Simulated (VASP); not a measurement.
```
Ba
1.0
    4.35366     0.00000     0.00000
    0.00000     7.10949     0.00000
    0.00000     0.00000    29.38777
Ba
7
Direct
  0.50000   0.50000   0.29049
  0.83333   0.00000   0.36033
  0.16667   0.50000   0.43016
  0.50000   0.00000   0.50000
  0.83333   0.50000   0.56984
  0.16667   0.00000   0.63967
  0.50000   0.50000   0.70951
```

These are PBE GGA, VASP's PBE PAW potentials (set 64) (plane waves; VASP) values and carry that method's errors. Run with PREC = Normal, EDIFF = 1E-5, 400 eV cut-off, 7×4×1 Γ-centred mesh, first-order Methfessel-Paxton smearing of 0.10 eV, potentials Ba_sv.

### Question
The ions are relaxed. Which structure does the run end with?

### Answer

```
Ba
1.0
    4.35366     0.00000     0.00000
    0.00000     7.10949     0.00000
    0.00000     0.00000    29.38777
Ba
7
Direct
  0.45886   0.50000   0.29339
  0.88663   0.00000   0.36038
  0.15485   0.50000   0.43025
  0.50000   0.00000   0.50000
  0.84515   0.50000   0.56975
  0.11337   0.00000   0.63962
  0.54114   0.50000   0.70661
```

### Question
How much energy does the relaxation gain?

### Answer
The energy (σ→0) changes by -8.9 meV/atom, in 10 ionic steps.

The cell is a thin slab with vacuum, built from Ba (bcc): (211) face.
